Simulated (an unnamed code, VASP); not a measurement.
# Cross-check of ZrSe2 between VASP and the unnamed code, part 2 of 3

Aim: how closely do two programs agree when they are given the same cell, functional and k mesh? The cell is taken from a series of runs on this material, whose earlier steps may have relaxed, scaled, displaced or heated it; both programs get it as it stands.

VASP 6.6.1 and the unnamed code.

So far: Set-up; VASP: zone-centre phonons, LDA, pair 1.

## 3. The unnamed code: zone-centre phonons, LDA, pair 1

Level of this step: the unnamed code beside VASP: Kohn-Sham DFT, plane waves, LDA (unnamed code).

The unnamed code runs on its PAW soft_1 files.

The same cell, functional (in two slightly different forms) and mesh now go to the unnamed code, which takes its cutoff from its data sets.

Input file input.yaml:

```yaml
crystal:
  lattice:
    - [3.6130792839, 0.0, 0.0]
    - [-1.806539642, 3.1603086302, 0.0]
    - [0.0, 0.0, 30.46]
  atoms:
    - { symbol: Zr, position: [0.334062614, 0.668125228, 0.3282994091] }
    - { symbol: Se, position: [0.6663020263, 0.3326040526, 0.3830433097] }
    - { symbol: Se, position: [0.6663020263, 0.3326040526, 0.2735555085] }
  periodic: [true, true, false]
kpoints:
  mp_grid: { grid: [9, 9, 1] }
hamiltonian:
  xc: lda
  pseudopotentials: { kind: paw, paw: { folder: soft_1 }, xc_functional: pbe }
scf:
  occupations: { method: fixed }
output:
  eigenvalues: true
phonons:
  method: dfpt
```

Launch:

```sh
$ dft run input.yaml --threads 4 --pin off --max-ram 16384MiB --backend cpu --events-out ev --progress --plain --runs-dir out
```

Numbers of over 12 decimals in the logs are rounded to 6 here.

The log of the run:

```text
Warning: crystal.symmetry: narrowed to the stabiliser of the run's FFT grids — unitary ops 4 → 2. A phonons.method: dfpt run fills in the rows of the dynamical matrix that it does not solve by its symmetry operations, which is exact only for operations that map its FFT grids onto themselves: filled in by any other, the frequencies could depend on the order in which like atoms are typed, or, by more than the grids' own error, on where the crystal sits among the grids' points. Excluded: 2 operations. The run can therefore solve more perturbations, solve them on more k-points, or both, and cost more. [rest of the remark cut]
Engine: dft, aarch64-unknown-linux-gnu
Pseudopotentials: kind: paw
Pseudopotential: Zr, paw, valence charge 12, recommended cutoff 420 eV (normal), soft_1/Zr.paw
Pseudopotential: Se, paw, valence charge 16, recommended cutoff 420 eV (normal), soft_1/Se.paw
Functional definition: SPW92
  exchange = slater_x
  correlation = pw_c
Crystal: 3 atoms, lattice volume = 347.806 Å³
Basis set: ecut = 420 eV, 6705 PW (Γ), exchange–correlation on 50×50×432 points (8 copies of the dense FFT grid, shifted against one another)
Bands: 27, of which v1, the nominal top of the filled ones, is band 22 counted from 1 (21 counted from 0)
Symmetry: 4 space group operations
k-points: 25 of 81 (irreducible under 2 space group operations, time reversal used)
Non-local potential: Zr, projectors of the file, l = 0: 3, l = 1: 2, l = 2: 2, l = 3: 1
Non-local potential: Se, projectors of the file, l = 0: 2, l = 1: 2, l = 2: 3, l = 3: 1
PAW form: soft (Blöchl's): semilocal exchange-correlation on the pseudo side does not see the compensation charge
PAW frozen core: Zr, regenerated for the run's functional, and the local potential with it (the file was generated under x = pbe(κ = 0.804, μ = 0.219515), c = pbe(β = 0.066725))
PAW frozen core: Se, regenerated for the run's functional, and the local potential with it (the file was generated under x = pbe(κ = 0.804, μ = 0.219515), c = pbe(β = 0.066725))
PAW one-centre angular grid: Zr, 590 points (default); XC on 64 Gauss nodes
PAW one-centre angular grid: Se, 590 points (default); XC on 64 Gauss nodes
Initial density: superposition of atomic densities (neutral atoms: chi_scale 0, normalization atom)
Initial wavefunctions: pseudopotential atomic-orbital guess
Functional: x = slater, c = lda
SCF iter   1: F=—  HF=-14848.036547 eV  |F-HF|=—  |Δ(HF+E_count)|=         —  Δρ=1.78e-2  dr2=1.69e0  ethr=3.10e-3  ⟨swp⟩=7.2  Hψ=3071  notcnv=0  defer=63
preconditioner: auto → Resta (q_TF=auto, 1.933 Å⁻¹)  ε∞=1.9  [insulator: Δε(μ)=1.068 eV  Ē_g=8.336 eV  n_scr=18 (ndim 8)  ℏωp=8.0 eV  f_vac=0.761  ε∞_Penn≈1.9  vacuum switching on, ρ_ref=5.0e-3 e/Å³]
SCF iter   2: F=—  HF=-14847.533805 eV  |F-HF|=—  |Δ(HF+E_count)|=   5.03e-1  Δρ=7.55e-3  dr2=3.39e-1  ethr=3.10e-3  ⟨swp⟩=3.5  Hψ=1417  notcnv=0  defer=59
SCF iter   3: F=—  HF=-14847.495331 eV  |F-HF|=—  |Δ(HF+E_count)|=   3.85e-2  Δρ=4.94e-3  dr2=2.20e-1  ethr=7.71e-4  ⟨swp⟩=3.8  Hψ=1168  notcnv=0  defer=71
SCF iter   4: F=—  HF=-14847.458540 eV  |F-HF|=—  |Δ(HF+E_count)|=   3.68e-2  Δρ=1.66e-3  dr2=7.35e-3  ethr=4.99e-4  ⟨swp⟩=3.0  Hψ=996  notcnv=0  defer=68
SCF iter   5: F=—  HF=-14847.458633 eV  |F-HF|=—  |Δ(HF+E_count)|=   9.22e-5  Δρ=3.83e-4  dr2=4.16e-4  ethr=1.67e-5  ⟨swp⟩=3.3  Hψ=1471  notcnv=0  defer=74
SCF iter   6: F=—  HF=-14847.458623 eV  |F-HF|=—  |Δ(HF+E_count)|=   9.61e-6  Δρ=8.68e-5  dr2=4.28e-5  ethr=9.46e-7  ⟨swp⟩=3.1  Hψ=1447  notcnv=0  defer=75
SCF iter   7: F=—  HF=-14847.458612 eV  |F-HF|=—  |Δ(HF+E_count)|=   1.11e-5  Δρ=2.47e-5  dr2=1.79e-6  ethr=9.72e-8  ⟨swp⟩=3.3  Hψ=1391  notcnv=0  defer=74
SCF iter   8: F=—  HF=-14847.458686 eV  |F-HF|=—  |Δ(HF+E_count)|=   7.45e-5  Δρ=5.73e-6  dr2=1.29e-7  ethr=4.07e-9  ⟨swp⟩=4.5  Hψ=1697  notcnv=0  defer=72
SCF iter   9: F=—  HF=-14847.458687 eV  |F-HF|=—  |Δ(HF+E_count)|=   2.29e-7  Δρ=1.10e-6  dr2=7.93e-9  ethr=2.93e-10  ⟨swp⟩=2.5  Hψ=894  notcnv=0  defer=71
SCF iter  10: F=—  HF=-14847.458687 eV  |F-HF|=—  |Δ(HF+E_count)|=   2.86e-8  Δρ=3.68e-7  dr2=6.22e-10  ethr=1.80e-11  ⟨swp⟩=2.6  Hψ=1064  notcnv=0  defer=71
SCF iter  11: F=-14847.458687 eV  HF=-14847.458687 eV  |F-HF|=2.91e-11  |Δ(HF+E_count)|=   1.67e-9  Δρ=4.22e-8  dr2=7.18e-12  ethr=1.00e-12  ⟨swp⟩=24.6  Hψ=6636  notcnv=0
SCF 1 converged in 11 iterations: F = -14847.458687 eV  dr2 = 7.18e-12
  greatest PAW one-centre occupation: 1.000 electrons in one spin orbital (limit 2), on the Se atom at site 1 (counted from 0), in its partial waves of l = 2
DFPT response loops at Γ: preconditioner auto → none (the input reference at scf.mixing.eps_inf says where Resta's filter doesn't serve); β = 0.50; Broyden in place of MSR1
SCF converged after 11 iterations
Free energy (F): -14847.458687 eV
Harris-Foulkes:  -14847.458687 eV  (|F-HF|=2.91e-11)
Internal energy: -14847.458687 eV  (E = F + TS)
E sigma→0 (E₀):  -14847.458687 eV
Fermi energy:    -6.478344 eV
--- Per-component energies (eV) ---
  E_band       = -1539.352795
  E_kinetic    = 540.530065
  E_local      = -96277.280893  (includes V_loc(G=0)·N_el)
  E_nonlocal   = -623.165734
  E_hartree    = 47835.612448
  E_xc         = -323.972216
  E_vxc        = -364.720120  (∫ρ·V_xc dr)
  E_paw        = -6950.339130  (= ΣΔE_a)
  E_vpaw       = -485.939852  (= ΣTr[D̂ρ^β])
  E_aug_tail   = -0.000777  (compensation charges beyond the density's cutoff)
  E_ewald      = 40946.352431
  E_core_change = 4.805120  (= ΣΔE_core)
  E_smearing   = -0.000000  (= −TS)
  E_closure    = 0.000000  (closes the sum)
  Σ components = -14847.458687   (vs F -14847.458687, Δ=0.00e0)
--- Band table (eV; the first three rows and the last of 25) ---
  k-point 0: bands = [... 18 lower, -7.6893, -6.9645, -6.7897, -6.7148, -4.5467, -2.7821, -2.7720, -2.6978, ... 1 higher]
  k-point 1: bands = [... 18 lower, -7.5761, -7.5032, -6.9382, -6.5729, -4.7527, -2.9339, -2.9319, -2.7138, ... 1 higher]
  k-point 2: bands = [... 18 lower, -8.2665, -7.3978, -7.2923, -6.6838, -5.3419, -2.9508, -2.9010, -2.7582, ... 1 higher]
  k-point 24: bands = [... 18 lower, -9.0635, -8.2044, -7.8181, -6.7491, -5.6143, -2.9641, -2.5373, -2.3189, ... 1 higher]
--- Phonons (Γ-DFPT): 9 representative perturbations + reference, on 25 of 81 k-points (Σ response iterations 41) ---
  ASR residual: 8.640e-5 → 0.000e0 eV/Å²; symmetrization residual: 2.223e-5 eV/Å²
  The last average, over the group as it would stand without the narrowing to the FFT grids, took up to 5.527e-6 eV/Å² of the zone centre's force constants
  ASR residual per site (eV/Å²): 8.64e-5 6.68e-5 6.75e-5
  Γ frequencies (cm⁻¹): 0.00 0.00 0.00 58.69 62.90 190.23 193.93 216.63 256.35
  non-analytic LO–TO correction: not included (Born effective charges unavailable; polar crystals: no LO–TO splitting at Γ)
```

Elapsed: 86 s, on 4 threads of Arm Neoverse V1, shared host; peak memory 1.2 GiB.

## 4. Side by side

Known differences besides the potentials themselves: fixed occupations in the unnamed code, narrow Gaussian smearing in VASP; the unnamed code cuts the interaction across the vacuum, VASP repeats the sheet without a dipole correction; the data sets hold 44 valence electrons in the unnamed code (on its PAW soft_1 files) and 24 in VASP; the cutoff is 420 eV in the unnamed code and 500 eV in VASP; VASP's log shows a relativistic correction to its local exchange, the unnamed code's none. Total energies have different zeros and are not compared.

Compared:

```
             quantity  unnamed  VASP  difference
optical mode 1 (cm⁻¹)    58.7   59.0     -0.48 %
optical mode 2 (cm⁻¹)    62.9   63.0     -0.18 %
optical mode 3 (cm⁻¹)   190.2  191.3     -0.58 %
optical mode 4 (cm⁻¹)   193.9  195.0     -0.57 %
optical mode 5 (cm⁻¹)   216.6  217.1     -0.22 %
optical mode 6 (cm⁻¹)   256.4  256.2     +0.08 %
```

Modes are paired by rising frequency, not by their patterns, so a pair may set unlike modes beside each other; they are those without the splitting of longitudinal modes. Where the cell holds vacuum, a pressure given here is an average over it and none of the material.

## 5. VASP: zone-centre phonons, LDA, pair 2

Second derivatives magnify differences that forces hide, and they need a tight electronic threshold.

Input file INCAR:

```
SYSTEM = ZrSe2
PREC = Accurate
ENCUT = 500
EDIFF = 1E-08
NELM = 120
ISMEAR = 0
SIGMA = 0.01
LREAL = .FALSE.
ALGO = Normal
GGA = PW92
NBANDS = 18
LASPH = .TRUE.
LORBIT = 11
LWAVE = .FALSE.
LCHARG = .FALSE.
ISIF = 2
IBRION = 8
GGA_COMPAT = .FALSE.
EFERMI = MIDGAP
NELMDL = -8
KPAR = 2
```

Input file POSCAR:

```
ZrSe2
1.0
    3.6492100767      0.0000000000      0.0000000000
   -1.8246050384      3.1603086302      0.0000000000
    0.0000000000      0.0000000000     30.4600000000
Zr Se
1 2
Direct
    0.3333333333      0.6666666667      0.3282994091
    0.6666666666      0.3333333334      0.3828786986
    0.6666666666      0.3333333334      0.2737201196
```

Input file KPOINTS:

```
Automatic mesh
0
Gamma
9 9 1
0 0 0
```

The projector-augmented-wave data sets are Zr_sv and Se (LDA family, release 64).

Launch:

```sh
$ mpirun -np 2 vasp_std
```

The log of the run:

```text
[banner, memory and clock lines left out]
running    2 mpi-ranks, on    1 nodes
[...]
[... a notice as in an earlier step ...]

 LDA part: xc-table for (Slater(with rela. corr.)+PW92), standard interpolation
 POSCAR, INCAR and KPOINTS ok, starting setup
[...]
entering main loop
       N       E                     dE             d eps       ncg     rms          rms(c)
DAV:   1     0.159289492991E+03    0.15929E+03   -0.97589E+03   552   0.936E+02
DAV:   2    -0.303156093321E+01   -0.16232E+03   -0.15917E+03   626   0.209E+02
DAV:   3    -0.220245766181E+02   -0.18993E+02   -0.18939E+02   794   0.656E+01
DAV:   4    -0.226145598942E+02   -0.58998E+00   -0.58879E+00   644   0.100E+01
[...]
DAV:  27    -0.210370690003E+02   -0.48743E-07    0.80053E-10   352   0.114E-04    0.590E-05
DAV:  28    -0.210370690302E+02   -0.29923E-07    0.10242E-09   336   0.469E-05    0.267E-05
DAV:  29    -0.210370690347E+02   -0.45061E-08    0.11443E-09   276   0.197E-05
   1 F= -.21037069E+02 E0= -.21037069E+02  d E =0.000000E+00
[...]
RMM:  14    -0.792027130393E-01   -0.18504E-07   -0.62348E-08  3747   0.573E-05    0.666E-06
RMM:  15    -0.792027165835E-01   -0.35441E-08    0.18502E-07  3845   0.311E-05    0.473E-06
RMM:  16    -0.792027134980E-01    0.30855E-08   -0.14584E-08  3695   0.172E-05    0.246E-06
 first order change of Fermi-energy   0.58353E-04
 force on displaced ion       2 direction 1 :  -2.457   0.004   0.005
 Linear response progress:
  Degree of freedom:   4/  4
       N       E                     dE             d eps       ncg     rms          rms(c)
RMM:   1    -0.127269034680E+00   -0.12727E+00   -0.88179E-03  1073   0.131E+00
RMM:   2    -0.120147645811E+00    0.71214E-02   -0.74963E-03   815   0.384E-01    0.178E-01
RMM:   3    -0.120015973988E+00    0.13167E-03   -0.93757E-04   814   0.144E-01    0.121E-01
RMM:   4    -0.120047040784E+00   -0.31067E-04   -0.33090E-04   898   0.732E-02    0.513E-02
[...]
RMM:  18    -0.120068388474E+00   -0.10393E-07   -0.20703E-07  1006   0.225E-05    0.350E-06
RMM:  19    -0.120068399521E+00   -0.11047E-07   -0.22363E-09   909   0.200E-05    0.258E-06
RMM:  20    -0.120068400039E+00   -0.51845E-09   -0.26908E-08   881   0.130E-05    0.121E-06
 first order change of Fermi-energy  -0.20309E+00
 force on displaced ion       2 direction 3 :  -0.000  -0.000 -10.196
 Linear response finished
```

Hardware: 2 MPI ranks of Intel Xeon 6975P-C (Granite Rapids), shared host.

Parts of OUTCAR (step 5):

```text
  Total       -0.6765822     -0.6765822      0.0944752      0.0000000      0.0000000      0.0000000
  in kB       -3.0858365     -3.0858365      0.4308939      0.0000000      0.0000000      0.0000000
  external PRESSURE =      -1.9135931 kB  Pullay stress =       0.0000000 kB

 POSITION                                       TOTAL-FORCE (eV/Angst)
 -----------------------------------------------------------------------------------
     -0.00000      2.10687     10.00000         0.000000     -0.000000     -0.000000
      1.82461      1.05344     11.66249        -0.000000      0.000000      0.031154
      1.82461      1.05344      8.33751        -0.000000     -0.000000     -0.031154
 -----------------------------------------------------------------------------------
    total drift:                                0.000001     -0.000000      0.000012

[... 2 further parts left out ...]
```

## 6. The unnamed code: zone-centre phonons, LDA, pair 2

The same cell, functional (in two slightly different forms) and mesh now go to the unnamed code, which takes its cutoff from its data sets.

The cell is taken from a series of runs on this material, whose earlier steps may have relaxed, scaled, displaced or heated it; both programs get it as it stands.

input.yaml, the sections that differ from step 3:

```yaml
crystal:
  lattice:
    - [3.6492100767, 0.0, 0.0]
    - [-1.8246050384, 3.1603086302, 0.0]
    - [0.0, 0.0, 30.46]
  atoms:
    - { symbol: Zr, position: [0.3333333333, 0.6666666667, 0.3282994091] }
    - { symbol: Se, position: [0.6666666667, 0.3333333333, 0.3828786986] }
    - { symbol: Se, position: [0.6666666667, 0.3333333333, 0.2737201196] }
  periodic: [true, true, false]
# kpoints, hamiltonian, scf, output, phonons: as in step 3
```

Launch:

```sh
$ dft run input.yaml --threads 4 --pin off --max-ram 16384MiB --backend cpu --events-out ev --progress --plain --runs-dir out
```

The log of the run:

```text
[...]
Crystal: 3 atoms, lattice volume = 351.284 Å³
Basis set: ecut = 420 eV, 6785 PW (Γ), exchange–correlation on 50×50×432 points (8 copies of the dense FFT grid, shifted against one another)
Bands: 27, of which v1, the nominal top of the filled ones, is band 22 counted from 1 (21 counted from 0)
Symmetry: 12 space group operations
[...]
k-point 2: bands = [... 18 lower, -8.2494, -7.4846, -7.3855, -6.6673, -5.3236, -2.9816, -2.9497, -2.8255, ... 1 higher]
  k-point 24: bands = [... 18 lower, -9.0805, -8.1894, -7.8561, -6.7533, -5.6178, -2.9870, -2.6741, -2.3437, ... 1 higher]
[...]
ASR residual: 1.394e-4 → 0.000e0 eV/Å²; symmetrization residual: 1.758e-5 eV/Å²
[...]
ASR residual per site (eV/Å²): 1.39e-4 8.71e-5 9.15e-5
  Γ frequencies (cm⁻¹): 0.00 0.00 0.00 57.24 57.24 192.20 192.20 215.97 253.17
[...]
[key lines of the parts left out:]
SCF converged after 11 iterations
Free energy (F): -14847.453949 eV
Fermi energy:    -6.485803 eV
```

Elapsed: 55 s, on 4 threads of Arm Neoverse V1, shared host; peak memory 1.2 GiB.

## 7. Comparison

What differs besides the data sets and the points named for the pairs above, as far as they apply: the data sets hold 44 valence electrons in the unnamed code (on its PAW soft_1 files) and 24 in VASP. Total energies have different zeros and are not compared.

The two programs side by side:

```
                  quantity  unnamed  VASP  difference
optical mode 1 to 2 (cm⁻¹)    57.2   57.2     +0.00 %
optical mode 3 to 4 (cm⁻¹)   192.2  193.2     -0.53 %
     optical mode 5 (cm⁻¹)   216.0  216.4     -0.20 %
     optical mode 6 (cm⁻¹)   253.2  252.9     +0.10 %
```

Modes are paired by rising frequency, not by their patterns, so a pair may set unlike modes beside each other; they are those without the splitting of longitudinal modes. Where the cell holds vacuum, a pressure given here is an average over it and none of the material.

## 8. The unnamed code: zone-centre phonons, LDA, pair 3

Second derivatives magnify differences that forces hide, and they need a tight electronic threshold.

The cell is taken from a series of runs on this material, whose earlier steps may have relaxed, scaled, displaced or heated it; both programs get it as it stands.

input.yaml, the sections that differ from step 6:

```yaml
crystal:
  lattice:
    - [3.6853408695, 0.0, 0.0]
    - [-1.8426704348, 3.1290184457, 0.0]
    - [0.0, 0.0, 30.46]
  atoms:
    - { symbol: Zr, position: [0.331831997, 0.663663994, 0.3282994091] }
    - { symbol: Se, position: [0.6674173348, 0.3348346696, 0.3828761015] }
    - { symbol: Se, position: [0.6674173348, 0.3348346696, 0.2737227167] }
  periodic: [true, true, false]
# kpoints, hamiltonian, scf, output, phonons: as in step 6
```

The log of the run:

```text
[...]
Crystal: 3 atoms, lattice volume = 351.249 Å³
Basis set: ecut = 420 eV, 6809 PW (Γ), exchange–correlation on 50×50×432 points (8 copies of the dense FFT grid, shifted against one another)
Bands: 27, of which v1, the nominal top of the filled ones, is band 22 counted from 1 (21 counted from 0)
Symmetry: 4 space group operations
[...]
k-point 2: bands = [... 18 lower, -8.2165, -7.5796, -7.4588, -6.6553, -5.2827, -3.0572, -2.9236, -2.8514, ... 1 higher]
  k-point 24: bands = [... 18 lower, -9.0869, -8.1639, -7.8830, -6.7733, -5.5855, -2.9846, -2.7706, -2.2917, ... 1 higher]
[...]
ASR residual: 1.038e-4 → 0.000e0 eV/Å²; symmetrization residual: 2.401e-5 eV/Å²
[...]
ASR residual per site (eV/Å²): 1.04e-4 8.53e-5 9.67e-5
  Γ frequencies (cm⁻¹): 0.00 0.00 0.00 52.43 61.27 188.58 195.11 216.01 253.06
[...]
[key lines of the parts left out:]
SCF converged after 11 iterations
Free energy (F): -14847.450853 eV
Fermi energy:    -6.482209 eV
```

Run time: 88 s. Hardware: 4 threads of Arm Neoverse V1, shared host; peak memory 1.2 GiB.

(Part 2 of 3 ends here.)

[Lines on the potential files, build, host, timing and source positions are cut from VASP's logs without a mark.]

[Logs are printed without paths, hosts, clocks, repeated set-up lines and the standing remarks that a program may print on its own settings, such as how far it seeks lower states.]

[Hosts, paths, dates, database ids (printed as entryN), source tags and the programs' standing remarks are cut or masked in the printed files.]

[VASP runs that did not converge can be left out without a line of their own.]
